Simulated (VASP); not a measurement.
# MgO (Fm-3m) in VASP: relaxation of volume and atoms at fixed shape with PBEsol

Aim: the relaxation of volume and atoms at fixed shape of MgO with PBEsol.

Program: VASP 6.6.1. These are calculated values, not measurements. Logs are shortened: lines on timing, memory, paths and dates and some standing lists are left out, and cuts for length are marked.

## (1) The cell of the first run

Symmetry: Fm-3m, No. 225, cubic system. Conventional cell: a = 4.214 Å, b = 4.214 Å, c = 4.214 Å, α = 90.00°, β = 90.00°, γ = 90.00°. Within 2.8 Å of O (site symmetry m-3m) lie 6 Mg at 2.11 Å. Mg (site symmetry m-3m) has 6 O at 2.11 Å within 2.8 Å.

## (2) Relaxation of volume and atoms at fixed shape, PBEsol

File INCAR:

```
SYSTEM = MgO
ALGO = Normal
EDIFF = 1E-6
EDIFFG = -0.03
ENCUT = 600
GGA = PS
IBRION = 2
ISIF = 8
ISMEAR = -1
ISYM = 0
LASPH = .TRUE.
LCHARG = .FALSE.
LREAL = Auto
LWAVE = .FALSE.
NELM = 80
NSW = 100
PREC = Accurate
SIGMA = 0.05
```

File KPOINTS:

```
Automatic mesh
0
Gamma
  1 1 1
  0.25 0.25 0.25
```

File POSCAR:

```
MgO
1.0
    8.4288080000      0.0000000000      0.0000000000
    0.0000000000      8.4288080000      0.0000000000
    0.0000000000      0.0000000000      8.4288080000
O Mg
32 32
Direct
    0.2500000000      0.0000000000      0.0000000000
    0.2500000000      0.0000000000      0.5000000000
    0.2500000000      0.5000000000      0.0000000000
    0.2500000000      0.5000000000      0.5000000000
    0.7500000000      0.0000000000      0.0000000000
    0.7500000000      0.0000000000      0.5000000000
    0.7500000000      0.5000000000      0.0000000000
    0.7500000000      0.5000000000      0.5000000000
    0.0000000000      0.2500000000      0.0000000000
    0.0000000000      0.2500000000      0.5000000000
    0.0000000000      0.7500000000      0.0000000000
    0.0000000000      0.7500000000      0.5000000000
    0.5000000000      0.2500000000      0.0000000000
    0.5000000000      0.2500000000      0.5000000000
    0.5000000000      0.7500000000      0.0000000000
    0.5000000000      0.7500000000      0.5000000000
    0.0000000000      0.0000000000      0.2500000000
    0.0000000000      0.0000000000      0.7500000000
    0.0000000000      0.5000000000      0.2500000000
    0.0000000000      0.5000000000      0.7500000000
    0.5000000000      0.0000000000      0.2500000000
    0.5000000000      0.0000000000      0.7500000000
    0.5000000000      0.5000000000      0.2500000000
    0.5000000000      0.5000000000      0.7500000000
    0.2500000000      0.2500000000      0.2500000000
    0.2500000000      0.2500000000      0.7500000000
    0.2500000000      0.7500000000      0.2500000000
    0.2500000000      0.7500000000      0.7500000000
    0.7500000000      0.2500000000      0.2500000000
    0.7500000000      0.2500000000      0.7500000000
    0.7500000000      0.7500000000      0.2500000000
    0.7500000000      0.7500000000      0.7500000000
    0.0000000000      0.0000000000      0.0000000000
    0.0000000000      0.0000000000      0.5000000000
    0.0000000000      0.5000000000      0.0000000000
    0.0000000000      0.5000000000      0.5000000000
    0.5000000000      0.0000000000      0.0000000000
    0.5000000000      0.0000000000      0.5000000000
    0.5000000000      0.5000000000      0.0000000000
    0.5000000000      0.5000000000      0.5000000000
    0.2500000000      0.2500000000      0.0000000000
    0.2500000000      0.2500000000      0.5000000000
    0.2500000000      0.7500000000      0.0000000000
    0.2500000000      0.7500000000      0.5000000000
    0.7500000000      0.2500000000      0.0000000000
    0.7500000000      0.2500000000      0.5000000000
    0.7500000000      0.7500000000      0.0000000000
    0.7500000000      0.7500000000      0.5000000000
    0.2500000000      0.0000000000      0.2500000000
    0.2500000000      0.0000000000      0.7500000000
    0.2500000000      0.5000000000      0.2500000000
    0.2500000000      0.5000000000      0.7500000000
    0.7500000000      0.0000000000      0.2500000000
    0.7500000000      0.0000000000      0.7500000000
    0.7500000000      0.5000000000      0.2500000000
    0.7500000000      0.5000000000      0.7500000000
    0.0000000000      0.2500000000      0.2500000000
    0.0000000000      0.2500000000      0.7500000000
    0.0000000000      0.7500000000      0.2500000000
    0.0000000000      0.7500000000      0.7500000000
    0.5000000000      0.2500000000      0.2500000000
    0.5000000000      0.2500000000      0.7500000000
    0.5000000000      0.7500000000      0.2500000000
    0.5000000000      0.7500000000      0.7500000000
```

Potentials or basis: VASP PAW PBE potentials, release 64 (O, Mg).

Command:

```console
$ cat potpaw_PBE.64/O/POTCAR potpaw_PBE.64/Mg/POTCAR > POTCAR
$ mpirun -np 1 vasp_std > vasp.out
```

OUTCAR:

```text
SYSTEM = MgO
   EDIFF = 1E-6
   EDIFFG = -0.03
   ENCUT = 600
   GGA = PS
   IBRION = 2
   ISIF = 8
   ISMEAR = -1
   ISYM = 0
   LASPH = .TRUE.
   LREAL = Auto
   NELM = 80
   NSW = 100
   PREC = Accurate

 ion  position               nearest neighbor table
   1  0.250  0.000  0.000-  33 2.11  37 2.11  41 2.11  43 2.11  49 2.11  50 2.11
   2  0.250  0.000  0.500-  34 2.11  38 2.11  42 2.11  44 2.11  49 2.11  50 2.11
   3  0.250  0.500  0.000-  35 2.11  39 2.11  41 2.11  43 2.11  51 2.11  52 2.11
   4  0.250  0.500  0.500-  36 2.11  40 2.11  42 2.11  44 2.11  51 2.11  52 2.11
   5  0.750  0.000  0.000-  33 2.11  37 2.11  45 2.11  47 2.11  53 2.11  54 2.11
   6  0.750  0.000  0.500-  34 2.11  38 2.11  46 2.11  48 2.11  53 2.11  54 2.11
[... 76 lines left out ...]
  58  0.000  0.250  0.750-   9 2.11  10 2.11  18 2.11  20 2.11  26 2.11  30 2.11  33 2.98  34 2.98
                            35 2.98  36 2.98  41 2.98  42 2.98  45 2.98  46 2.98  50 2.98  52 2.98
  59  0.000  0.750  0.250-  11 2.11  12 2.11  17 2.11  19 2.11  27 2.11  31 2.11  33 2.98  34 2.98
                            35 2.98  36 2.98  43 2.98  44 2.98  47 2.98  48 2.98  49 2.98  51 2.98
  60  0.000  0.750  0.750-  11 2.11  12 2.11  18 2.11  20 2.11  28 2.11  32 2.11  33 2.98  34 2.98
                            35 2.98  36 2.98  43 2.98  44 2.98  47 2.98  48 2.98  50 2.98  52 2.98
  61  0.500  0.250  0.250-  13 2.11  14 2.11  21 2.11  23 2.11  25 2.11  29 2.11  37 2.98  38 2.98
                            39 2.98  40 2.98  41 2.98  42 2.98  45 2.98  46 2.98  49 2.98  51 2.98
  62  0.500  0.250  0.750-  13 2.11  14 2.11  22 2.11  24 2.11  26 2.11  30 2.11  37 2.98  38 2.98
                            39 2.98  40 2.98  41 2.98  42 2.98  45 2.98  46 2.98  50 2.98  52 2.98
  63  0.500  0.750  0.250-  15 2.11  16 2.11  21 2.11  23 2.11  27 2.11  31 2.11  37 2.98  38 2.98
                            39 2.98  40 2.98  43 2.98  44 2.98  47 2.98  48 2.98  49 2.98  51 2.98
  64  0.500  0.750  0.750-  15 2.11  16 2.11  22 2.11  24 2.11  28 2.11  32 2.11  37 2.98  38 2.98
                            39 2.98  40 2.98  43 2.98  44 2.98  47 2.98  48 2.98  50 2.98  52 2.98

IMPORTANT INFORMATION: All symmetrisations will be switched off!
NOSYMM: (Re-)initialisation of all symmetry stuff for point group C_1.

----------------------------------------------------------------------------------------

                                     Primitive cell

  volume of cell :     598.8230

  direct lattice vectors                    reciprocal lattice vectors
     8.428808000  0.000000000  0.000000000     0.118640738  0.000000000  0.000000000
     0.000000000  8.428808000  0.000000000     0.000000000  0.118640738  0.000000000
     0.000000000  0.000000000  8.428808000     0.000000000  0.000000000  0.118640738

  length of vectors
     8.428808000  8.428808000  8.428808000     0.118640738  0.118640738  0.118640738

  position of ions in fractional coordinates (direct lattice)
     0.250000000  0.000000000  0.000000000
     0.250000000  0.000000000  0.500000000
     0.250000000  0.500000000  0.000000000
     0.250000000  0.500000000  0.500000000
     0.750000000  0.000000000  0.000000000
     0.750000000  0.000000000  0.500000000
[... 56 lines left out ...]
     0.500000000  0.750000000  0.250000000
     0.500000000  0.750000000  0.750000000

  ion indices of the primitive-cell ions
   primitive index   ion index
                 1           1
                 2           2
                 3           3
                 4           4
                 5           5
                 6           6
[... 56 lines left out ...]
                63          63
                64          64

----------------------------------------------------------------------------------------

 KPOINTS: Automatic mesh

Automatic generation of k-mesh.
 Grid dimensions read from file:
[... 77 lines left out ...]
  energy-cutoff  :      600.00
  volume of cell :      598.82
 maximum number of plane-waves:     19987
 NGX is ok and might be reduce to    70
   NGX = 33   NGY = 33   NGZ = 33

--------------------------------------- Ionic step        1  -------------------------------------------

 number of electron     255.9999925 magnetization

 Free energy of the ion-electron system (eV)
  ---------------------------------------------------
  ext. energy  EPLUGINS =         0.00000000
  ---------------------------------------------------
  free energy    TOTEN  =      -400.49443802 eV

  energy without entropy =     -400.49443802  energy(sigma->0) =     -400.49443802

------------------------ aborting loop because EDIFF is reached ----------------------------------------

  FORCE on cell =-STRESS in cart. coord.  units (eV):
  Direction    XX          YY          ZZ          XY          YZ          ZX
  --------------------------------------------------------------------------------------
  -------------------------------------------------------------------------------------
  Total       -2.7501430     -2.7501404     -2.7501626     -0.0000120     -0.0000038      0.0000065
  in kB       -7.3581286     -7.3581216     -7.3581811     -0.0000322     -0.0000102      0.0000174
  external PRESSURE =      -7.3581438 kB  Pullay stress =       0.0000000 kB

 VOLUME and BASIS-vectors are now :
 -----------------------------------------------------------------------------
  energy-cutoff  :      600.00
  volume of cell :      598.82
      direct lattice vectors                 reciprocal lattice vectors
     8.428808000  0.000000000  0.000000000     0.118640738  0.000000000  0.000000000
     0.000000000  8.428808000  0.000000000     0.000000000  0.118640738  0.000000000
     0.000000000  0.000000000  8.428808000     0.000000000  0.000000000  0.118640738

 POSITION                                       TOTAL-FORCE (eV/Angst)
 -----------------------------------------------------------------------------------
      2.10720      0.00000      0.00000        -0.000008      0.000004      0.000010
      2.10720      0.00000      4.21440        -0.000003      0.000010     -0.000009
      2.10720      4.21440      0.00000        -0.000006     -0.000005      0.000003
      2.10720      4.21440      4.21440        -0.000003     -0.000010     -0.000006
      6.32161      0.00000      0.00000         0.000005     -0.000004      0.000011
      6.32161      0.00000      4.21440         0.000002      0.000002     -0.000015
[... 56 lines left out ...]
      4.21440      6.32161      2.10720         0.000034      0.000010     -0.000012
      4.21440      6.32161      6.32161         0.000032     -0.000002      0.000013
 -----------------------------------------------------------------------------------
    total drift:                                0.000009      0.000003     -0.000006

  FREE ENERGIE OF THE ION-ELECTRON SYSTEM (eV)
  ---------------------------------------------------
  free  energy   TOTEN  =      -400.4944380247 eV

  energy  without entropy=     -400.4944380246  energy(sigma->0) =     -400.49443802

--------------------------------------- Ionic step        2  -------------------------------------------

 number of electron     255.9999980 magnetization

 Free energy of the ion-electron system (eV)
  ---------------------------------------------------
  ext. energy  EPLUGINS =         0.00000000
  ---------------------------------------------------
  free energy    TOTEN  =      -400.50023381 eV

  energy without entropy =     -400.50023381  energy(sigma->0) =     -400.50023381

 E-fermi :   4.2498     XC(G=0): -11.3320

 val. band max:        2.9938591720   @ k =  -0.2500  -0.2500   0.2500
 cond. band min:       8.6993543620   @ k =   0.2500  -0.2500   0.2500
 fundamental gap:      5.7054951900
 Fermi energy:         4.2497804968

 k-point     1 :       0.2500    0.2500    0.2500
  band No.  band energies     occupation
      1     -13.9616      2.00000
      2     -13.5672      2.00000
      3     -13.5672      2.00000
      4     -13.5672      2.00000
      5     -13.2510      2.00000
      6     -13.2510      2.00000
[... 561 lines left out ...]
    139      11.5669      0.00000
    140      12.2194      0.00000
 [bands above 140 left out]

------------------------ aborting loop because EDIFF is reached ----------------------------------------

  FORCE on cell =-STRESS in cart. coord.  units (eV):
  Direction    XX          YY          ZZ          XY          YZ          ZX
  --------------------------------------------------------------------------------------
  -------------------------------------------------------------------------------------
  Total        0.9244731      0.9244701      0.9244651     -0.0000018      0.0000007     -0.0000004
  in kB        2.4889152      2.4889071      2.4888936     -0.0000048      0.0000020     -0.0000012
  external PRESSURE =       2.4889053 kB  Pullay stress =       0.0000000 kB

 VOLUME and BASIS-vectors are now :
 -----------------------------------------------------------------------------
  energy-cutoff  :      600.00
  volume of cell :      595.11
      direct lattice vectors                 reciprocal lattice vectors
     8.411334756  0.000000000  0.000000000     0.118887196  0.000000000  0.000000000
     0.000000000  8.411334756  0.000000000     0.000000000  0.118887196  0.000000000
     0.000000000  0.000000000  8.411334756     0.000000000  0.000000000  0.118887196

 POSITION                                       TOTAL-FORCE (eV/Angst)
 -----------------------------------------------------------------------------------
      2.10283      0.00000      0.00000         0.000004      0.000000     -0.000006
      2.10283      0.00000      4.20567         0.000003     -0.000003      0.000006
      2.10283      4.20567      0.00000         0.000004      0.000000     -0.000005
      2.10283      4.20567      4.20567         0.000004      0.000002      0.000006
      6.30850      8.41133      0.00000        -0.000002      0.000000     -0.000006
      6.30850      0.00000      4.20567        -0.000002     -0.000003      0.000008
[... 56 lines left out ...]
      4.20567      6.30850      2.10283        -0.000023     -0.000006      0.000012
      4.20567      6.30850      6.30850        -0.000025      0.000003     -0.000011
 -----------------------------------------------------------------------------------
    total drift:                                0.000002      0.000001     -0.000001

  FREE ENERGIE OF THE ION-ELECTRON SYSTEM (eV)
  ---------------------------------------------------
  free  energy   TOTEN  =      -400.5002338091 eV

  energy  without entropy=     -400.5002338090  energy(sigma->0) =     -400.50023381

 reached required accuracy - stopping structural energy minimisation
```

Run time: 16 min. Hardware: 1 thread of Intel Xeon 6975P-C (Granite Rapids), shared host; peak memory 0.88 GiB.

Results:

```
Free energy                           : -400.5002 eV
Relaxed volume                        : 9.30 Å³/atom
Relaxed cell                          : a = 8.411 Å, b = 8.411 Å, c = 8.411 Å, α = 90.00°, β = 90.00°, γ = 90.00°
Space group after relaxing (to 0.1 Å) : Fm-3m (No. 225)
Energy gained by relaxing             : 0.1 meV/atom
Ionic steps                           : 2
Pressure after relaxing               : 0.2 GPa
Band gap on the k mesh                : 5.71 eV
```

The path:
| step | energy change (eV) | largest force (eV/Å) | pressure (GPa) | volume (Å³) |
| --- | --- | --- | --- | --- |
| 1 | 0.0000 | 0.0001 | -0.74 | 598.82 |
| 2 | -0.0058 | 0.0000 | 0.25 | 595.11 |

Final structure:
```
O Mg
1.0
     8.41133    0.00000    0.00000
     0.00000    8.41133    0.00000
     0.00000    0.00000    8.41133
O Mg
32 32
Cartesian
  2.1028 0.0000 0.0000
  2.1028 0.0000 4.2057
  2.1028 4.2057 0.0000
  2.1028 4.2057 4.2057
  6.3085 8.4113 0.0000
  6.3085 0.0000 4.2057
  6.3085 4.2057 0.0000
  6.3085 4.2057 4.2057
  8.4113 2.1028 0.0000
  0.0000 2.1028 4.2057
  8.4113 6.3085 8.4113
  8.4113 6.3085 4.2057
  4.2057 2.1028 0.0000
  4.2057 2.1028 4.2057
  4.2057 6.3085 0.0000
  4.2057 6.3085 4.2057
  8.4113 0.0000 2.1028
  8.4113 0.0000 6.3085
  0.0000 4.2057 2.1028
  0.0000 4.2057 6.3085
  4.2057 0.0000 2.1028
  4.2057 8.4113 6.3085
  4.2057 4.2057 2.1028
  4.2057 4.2057 6.3085
  2.1028 2.1028 2.1028
  2.1028 2.1028 6.3085
  2.1028 6.3085 2.1028
  2.1028 6.3085 6.3085
  6.3085 2.1028 2.1028
  6.3085 2.1028 6.3085
  6.3085 6.3085 2.1028
  6.3085 6.3085 6.3085
  8.4113 0.0000 8.4113
  0.0000 0.0000 4.2057
  0.0000 4.2057 8.4113
  0.0000 4.2057 4.2057
  4.2057 8.4113 0.0000
  4.2057 8.4113 4.2057
  4.2057 4.2057 0.0000
  4.2057 4.2057 4.2057
  2.1028 2.1028 0.0000
  2.1028 2.1028 4.2057
  2.1028 6.3085 8.4113
  2.1028 6.3085 4.2057
  6.3085 2.1028 0.0000
  6.3085 2.1028 4.2057
  6.3085 6.3085 8.4113
  6.3085 6.3085 4.2057
  2.1028 0.0000 2.1028
  2.1028 0.0000 6.3085
  2.1028 4.2057 2.1028
  2.1028 4.2057 6.3085
  6.3085 0.0000 2.1028
  6.3085 8.4113 6.3085
  6.3085 4.2057 2.1028
  6.3085 4.2057 6.3085
  8.4113 2.1028 2.1028
  0.0000 2.1028 6.3085
  8.4113 6.3085 2.1028
  8.4113 6.3085 6.3085
  4.2057 2.1028 2.1028
  4.2057 2.1028 6.3085
  4.2057 6.3085 2.1028
  4.2057 6.3085 6.3085
```

Levels at points of the mesh, in eV from the valence-band top:
```csv
k point,band 126,band 127,band 128,band 129,band 130,band 131
"(0.25, 0.25, 0.25)",-0.32,0.00,0.00,5.71,7.30,7.30
```

Caveat: the k points lie up to 0.75 Å⁻¹ apart in the final cell; the PAW data sets were made with another functional, which shifts forces and pressure a little; a shifted mesh leaves out Γ, where band edges can lie. A k mesh can miss the band edges.
